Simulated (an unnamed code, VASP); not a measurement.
# Zn2SeS: VASP beside the unnamed code

Aim: how closely do two programs agree when they are given the same cell, functional and k mesh? The cell is generated by rule, not measured, and may not be a known phase. The cell is taken from a series of runs on this material, whose earlier steps may have relaxed, scaled, displaced or heated it; both programs get it as it stands.

Calculated with the unnamed code; plane waves, with VASP 6.6.1 beside it; PBEsol.

The structure was built from a prototype and need not be the compound's stable phase.

## (1) The starting structure

Symmetry: P3m1, No. 156, trigonal system. Conventional cell: a = 3.880 Å, b = 3.880 Å, c = 12.743 Å, α = 90.00°, β = 90.00°, γ = 120.00°. Nearest to S lie 4 Zn at 2.32 to 2.35 Å. Nearest to S lie 4 Zn at 2.33 to 2.35 Å. Se has 4 Zn at 2.41 to 2.44 Å nearest. Nearest to Zn lie 1 S at 2.32 Å and 3 Se at 2.41 Å. Nearest to Zn lie 4 S at 2.33 to 2.35 Å. Farther neighbours and most contacts between anions are not listed.

As a file:

```cif
data_structure
_symmetry_space_group_name_H-M 'P3m1'
_symmetry_Int_Tables_number 156
_cell_length_a 3.8797
_cell_length_b 3.8797
_cell_length_c 12.7434
_cell_angle_alpha 90.000
_cell_angle_beta 90.000
_cell_angle_gamma 120.000
_cell_volume 166.11
loop_
_atom_site_label
_atom_site_type_symbol
_atom_site_symmetry_multiplicity
_atom_site_Wyckoff_symbol
_atom_site_fract_x
_atom_site_fract_y
_atom_site_fract_z
_atom_site_occupancy
S1 S 1 b 0.33333 0.66667 0.19342 1
S2 S 1 c 0.66667 0.33333 0.43278 1
Se1 Se 1 b 0.33333 0.66667 0.68102 1
Se2 Se 1 c 0.66667 0.33333 0.94165 1
Zn1 Zn 1 b 0.33333 0.66667 0.01127 1
Zn2 Zn 1 c 0.66667 0.33333 0.25000 1
Zn3 Zn 1 b 0.33333 0.66667 0.48934 1
Zn4 Zn 1 c 0.66667 0.33333 0.75054 1
```

## (2) VASP: relaxation of cell and atoms, PBEsol, pair 1

The relaxed volume is the usual yardstick between codes: in a stiff, nearly cubic crystal its relative difference is about their pressure difference at one cell divided by the bulk modulus.

Lines of VASP's logs that name or quote its potential files are left out.

File INCAR:

```
SYSTEM = Zn2SeS
PREC = Accurate
ENCUT = 500
EDIFF = 1E-07
NELM = 120
ISMEAR = 0
SIGMA = 0.02
LREAL = .FALSE.
ALGO = Normal
GGA = PS
NBANDS = 44
LORBIT = 11
LWAVE = .FALSE.
LCHARG = .FALSE.
ISIF = 3
IBRION = 2
NSW = 80
EDIFFG = -0.005
LASPH = .TRUE.
GGA_COMPAT = .FALSE.
NELMIN = 4
EFERMI = MIDGAP
KPAR = 2
```

File POSCAR:

```
Zn2SeS
1.0
    3.8796800000      0.0000000000      0.0000000000
   -1.9398400000      3.3599010000      0.0000000000
    0.0000000000      0.0000000000     12.7434050000
S Se Zn
2 2 4
Direct
    0.3333333333      0.6666666667      0.1934151822
    0.6666666667      0.3333333333      0.4327753061
    0.3333333333      0.6666666667      0.6810213597
    0.6666666667      0.3333333333      0.9416468361
    0.3333333333      0.6666666667      0.0112680245
    0.6666666667      0.3333333333      0.2499983325
    0.3333333333      0.6666666667      0.4893353072
    0.6666666667      0.3333333333      0.7505396713
```

File KPOINTS:

```
Automatic mesh
0
Gamma
9 9 2
0 0 0
```

The projector-augmented-wave data sets are S, Se and Zn (PBE family, release 64).

The run is started by

```
$ mpirun -np 2 vasp_std
```

Numbers of over 12 decimals in the logs are rounded to 6 here.

The program printed:

```text
[banner, memory and clock lines left out]
running    2 mpi-ranks, on    1 nodes
 distrk:  each k-point on    1 cores,    2 groups
 distr:  one band on    1 cores,    1 groups

 POSCAR found type information on POSCAR S SeZn
 POSCAR found :  3 types and       8 ions
|                                                                             |
|               ----> ADVICE to this user running VASP <----                  |
|                                                                             |
|     You enforced a specific xc type in the INCAR file but a different       |
|     [... a line on the potential file left out ...]
|     I HOPE YOU KNOW WHAT YOU ARE DOING!                                     |
|                                                                             |

 LDA part: xc-table for (Slater+PW92), standard interpolation
 POSCAR, INCAR and KPOINTS ok, starting setup
 FFT: planning ... GRIDC
 FFT: planning ... GRID_SOFT
 FFT: planning ... GRID
 WAVECAR not read
 entering main loop
       N       E                     dE             d eps       ncg     rms          rms(c)
DAV:   1     0.566144937339E+03    0.56614E+03   -0.32479E+04  2112   0.189E+03
DAV:   2     0.449022140465E+02   -0.52124E+03   -0.50574E+03  2120   0.429E+02
DAV:   3    -0.267598495558E+02   -0.71662E+02   -0.70748E+02  2344   0.150E+02
DAV:   4    -0.299936940338E+02   -0.32338E+01   -0.32220E+01  2540   0.312E+01
DAV:   5    -0.300368399409E+02   -0.43146E-01   -0.43110E-01  2436   0.375E+00    0.119E+01
DAV:   6    -0.285884515136E+02    0.14484E+01   -0.37779E+00  2896   0.439E+01    0.907E+00
DAV:   7    -0.286394088774E+02   -0.50957E-01   -0.35196E+00  2300   0.782E+00    0.347E+00
DAV:   8    -0.286026351190E+02    0.36774E-01   -0.16650E-01  2684   0.450E+00    0.978E-01
DAV:   9    -0.285995252743E+02    0.31098E-02   -0.63562E-02  2672   0.306E+00    0.349E-01
DAV:  10    -0.285995458521E+02   -0.20578E-04   -0.57764E-03  2468   0.908E-01    0.260E-01
DAV:  11    -0.285995610995E+02   -0.15247E-04   -0.64637E-04  3132   0.259E-01    0.213E-01
DAV:  12    -0.285996647347E+02   -0.10364E-03   -0.53113E-04  2660   0.287E-01    0.558E-02
DAV:  13    -0.285996778949E+02   -0.13160E-04   -0.29109E-04  2416   0.168E-01    0.393E-02
DAV:  14    -0.285996782060E+02   -0.31109E-06   -0.18294E-05  2456   0.327E-02    0.320E-02
DAV:  15    -0.285996759725E+02    0.22334E-05   -0.45316E-06  2692   0.132E-02    0.232E-02
DAV:  16    -0.285996754047E+02    0.56783E-06   -0.75937E-06  2780   0.381E-02    0.844E-03
DAV:  17    -0.285996755602E+02   -0.15551E-06   -0.38160E-06  2676   0.163E-02    0.365E-03
DAV:  18    -0.285996756010E+02   -0.40794E-07   -0.33920E-07  1984   0.403E-03
   1 F= -.28599676E+02 E0= -.28599676E+02  d E =-.285997E+02
[... from here on, the cycles between the ionic steps are left out ...]
   2 F= -.28600137E+02 E0= -.28600137E+02  d E =-.461503E-03
   3 F= -.28600165E+02 E0= -.28600165E+02  d E =-.489047E-03
   4 F= -.28600197E+02 E0= -.28600197E+02  d E =-.319941E-04
   5 F= -.28600201E+02 E0= -.28600201E+02  d E =-.368497E-04
   6 F= -.28600217E+02 E0= -.28600217E+02  d E =-.150847E-04
   7 F= -.28600217E+02 E0= -.28600217E+02  d E =-.154881E-04
   8 F= -.28600218E+02 E0= -.28600218E+02  d E =-.161464E-04
   9 F= -.28600218E+02 E0= -.28600218E+02  d E =-.169388E-04
 curvature:  -1.20 expect dE=-0.122E-04 dE for cont linesearch -0.220E-06
 trial: gam= 0.73974 g(F)=  0.486E-05 g(S)=  0.538E-05 ort = 0.165E-05 (trialstep = 0.846E+00)
 search vector abs. value=  0.208E-04
 bond charge predicted
       N       E                     dE             d eps       ncg     rms          rms(c)
DAV:   1    -0.286002557503E+02   -0.37287E-04   -0.28603E-03  2532   0.339E-01    0.334E-02
DAV:   2    -0.286002426507E+02    0.13100E-04   -0.12590E-04  2684   0.149E-01    0.123E-02
DAV:   3    -0.286002414147E+02    0.12360E-05   -0.56005E-06  2452   0.160E-02    0.686E-03
DAV:   4    -0.286002409043E+02    0.51038E-06   -0.81184E-07  2704   0.210E-02    0.212E-03
DAV:   5    -0.286002409177E+02   -0.13336E-07   -0.24160E-07  1412   0.803E-03
  10 F= -.28600241E+02 E0= -.28600241E+02  d E =-.224814E-04
 trial-energy change:   -0.000022  1 .order   -0.000007   -0.000010   -0.000004
 step:   0.8779(harm=  1.4121)  dis= 0.00051  next Energy=   -28.600241 (dE=-0.226E-04)
 reached required accuracy - stopping structural energy minimisation
```

Parts of OUTCAR (step 2):

```text
ion  position               nearest neighbor table
   1  0.333  0.667  0.193-   5 2.32   6 2.35   6 2.35   6 2.35
   2  0.667  0.333  0.433-   6 2.33   7 2.35   7 2.35   7 2.35
   3  0.333  0.667  0.681-   8 2.41   8 2.41   8 2.41   7 2.44
   4  0.667  0.333  0.942-   5 2.41   5 2.41   5 2.41   8 2.44
   5  0.333  0.667  0.011-   1 2.32   4 2.41   4 2.41   4 2.41
   6  0.667  0.333  0.250-   2 2.33   1 2.35   1 2.35   1 2.35
   7  0.333  0.667  0.489-   2 2.35   2 2.35   2 2.35   3 2.44
   8  0.667  0.333  0.751-   3 2.41   3 2.41   3 2.41   4 2.44

  LATTYP: Found a hexagonal cell.
 ALAT       =     3.8796800000
 C/A-ratio  =     3.2846536312

 Subroutine GETGRP returns: Found  6 space group operations
 (whereof  6 operations were pure point group operations)

The static configuration has the point symmetry C_3v.

 Found     24 irreducible k-points:

   k-points           NKPTS =     24   k-points in BZ     NKDIM =     24   number of bands    NBANDS=     44

   dimension x,y,z NGX =    28 NGY =   28 NGZ =   96
   dimension x,y,z NGXF=    56 NGYF=   56 NGZF=  192

   ENCUT  =  500.0 eV  36.75 Ry    6.06 a.u.   7.07  7.07 23.23*2*pi/ulx,y,z

   NELECT =      72.0000    total number of electrons

 k-points in reciprocal lattice and weights: Automatic mesh
   0.00000000  0.00000000  0.00000000       0.006
   0.11111111  0.00000000  0.00000000       0.037
   0.22222222 -0.00000000  0.00000000       0.037
   0.33333333 -0.00000000  0.00000000       0.037
   0.44444444 -0.00000000  0.00000000       0.037
   0.11111111  0.11111111  0.00000000       0.037
   0.22222222  0.11111111  0.00000000       0.074
   0.33333333  0.11111111  0.00000000       0.074
   0.44444444  0.11111111  0.00000000       0.037
[...]
0.33333333  0.22222222  0.50000000       0.074
   0.33333333  0.33333333  0.50000000       0.012

 average (electrostatic) potential at core
       1 -89.1086       2 -89.0801       3 -55.2934       4 -55.3198       5 -36.3573
       6 -36.4896       7 -36.4754       8 -36.3390

 E-fermi :   2.8665

 k-point     1 :       0.0000    0.0000    0.0000
  band No.  band energies     occupation
    ...
     32       1.6912      2.00000
     33       1.6912      2.00000
     34       1.7926      2.00000
     35       2.1554      2.00000
     36       2.1554      2.00000
     37       3.5776      0.00000
     38       4.4143      0.00000
     39       5.0841      0.00000
     40       5.2008      0.00000
     41       7.7700      0.00000
    ...

 k-point     2 :       0.1111    0.0000    0.0000
  band No.  band energies     occupation
    ...
     32       1.0760      2.00000
     33       1.2974      2.00000
     34       1.5051      2.00000
     35       1.6934      2.00000
     36       2.0220      2.00000
     37       4.3156      0.00000
     38       4.9964      0.00000
     39       5.6823      0.00000
     40       5.8402      0.00000
     41       7.3714      0.00000
    ...

 k-point     3 :       0.2222   -0.0000    0.0000
  band No.  band energies     occupation
    ...
     32       0.2622      2.00000
     33       0.7357      2.00000
     34       1.0931      2.00000
     35       1.3463      2.00000
     36       1.7008      2.00000
     37       5.2093      0.00000
     38       5.5100      0.00000
     39       5.9294      0.00000
     40       6.0248      0.00000
     41       7.2205      0.00000
    ...

  Total       -0.0024479     -0.0024479     -0.0045527      0.0000000      0.0000000      0.0000000
  in kB       -0.0235329     -0.0235329     -0.0437680      0.0000000      0.0000000      0.0000000
  external PRESSURE =      -0.0302779 kB  Pullay stress =       0.0000000 kB

  energy-cutoff  :      500.00
  volume of cell :      166.66
      direct lattice vectors                 reciprocal lattice vectors
     3.883214980  0.000000000  0.000000000     0.257518578  0.148678440  0.000000000
    -1.941607490  3.362962381 -0.000000000    -0.000000000  0.297356880  0.000000000
     0.000000000 -0.000000000 12.761782441    -0.000000000  0.000000000  0.078358960

 POSITION                                       TOTAL-FORCE (eV/Angst)
 -----------------------------------------------------------------------------------
     -0.00000      2.24197      2.46524         0.000000      0.000000      0.000054
      1.94161      1.12099      5.52465         0.000000      0.000000      0.001627
     -0.00000      2.24197      8.69343        -0.000000      0.000000     -0.001166
      1.94161      1.12099     12.01404         0.000000      0.000000     -0.000666
     -0.00000      2.24197      0.14415         0.000000      0.000000     -0.002585
      1.94161      1.12099      3.19258         0.000000     -0.000000     -0.000158
     -0.00000      2.24197      6.24475        -0.000000     -0.000000      0.003629
      1.94161      1.12099      9.57784        -0.000000      0.000000     -0.000735
 -----------------------------------------------------------------------------------
    total drift:                               -0.000000     -0.000001     -0.001786

  FREE ENERGIE OF THE ION-ELECTRON SYSTEM (eV)
  ---------------------------------------------------
  free  energy   TOTEN  =       -28.6002409177 eV

  energy  without entropy=      -28.6002409177  energy(sigma->0) =      -28.60024092

 reached required accuracy - stopping structural energy minimisation

 total charge
# of ion       s       p       d       tot
------------------------------------------
    1        1.310   2.404   0.000   3.713
    2        1.310   2.403   0.000   3.713
    3        1.436   2.441   0.034   3.911
    4        1.436   2.441   0.035   3.911
    5        0.545   0.497   9.793  10.835
    6        0.520   0.469   9.798  10.787
    7        0.522   0.460   9.794  10.776
    8        0.547   0.488   9.789  10.824
--------------------------------------------------
tot          7.627  11.602  39.242  58.471

[... 3 further parts left out ...]
```

CONTCAR:

```
Zn2SeS
   1.00000000000000
     3.8832149801111573    0.0000000000000000    0.0000000000000000
    -1.9416074900555786    3.3629623813801137   -0.0000000000000000
     0.0000000000000000   -0.0000000000000000   12.7617824409339260
  S               Se              Zn
     2     2     4
Direct
     0.3333333332999970    0.6666666667000030    0.1931736950956837
     0.6666666667000030    0.3333333332999970    0.4329055179221727
     0.3333333332999970    0.6666666667000030    0.6812081620244436
     0.6666666667000030    0.3333333332999970    0.9414079630761202
     0.3333333332999970    0.6666666667000030    0.0112954975219068
     0.6666666667000030    0.3333333332999970    0.2501673872258030
     0.3333333332999970    0.6666666667000030    0.4893323218474717
     0.6666666667000030    0.3333333332999970    0.7505094748863858
```

The run keeps the 6 symmetry operations of its start, so it cannot find a distortion of lower symmetry.

(Part 1 of 2 ends here.)

[Lines on the potential files, build, host, timing and source positions are cut from VASP's logs without a mark.]

[Logs are printed without paths, hosts, clocks, repeated set-up lines and the standing remarks that a program may print on its own settings, such as how far it seeks lower states.]

[Hosts, paths, dates, database ids (printed as entryN), source tags and the programs' standing remarks are cut or masked in the printed files.]

[VASP runs that did not converge can be left out without a line of their own.]
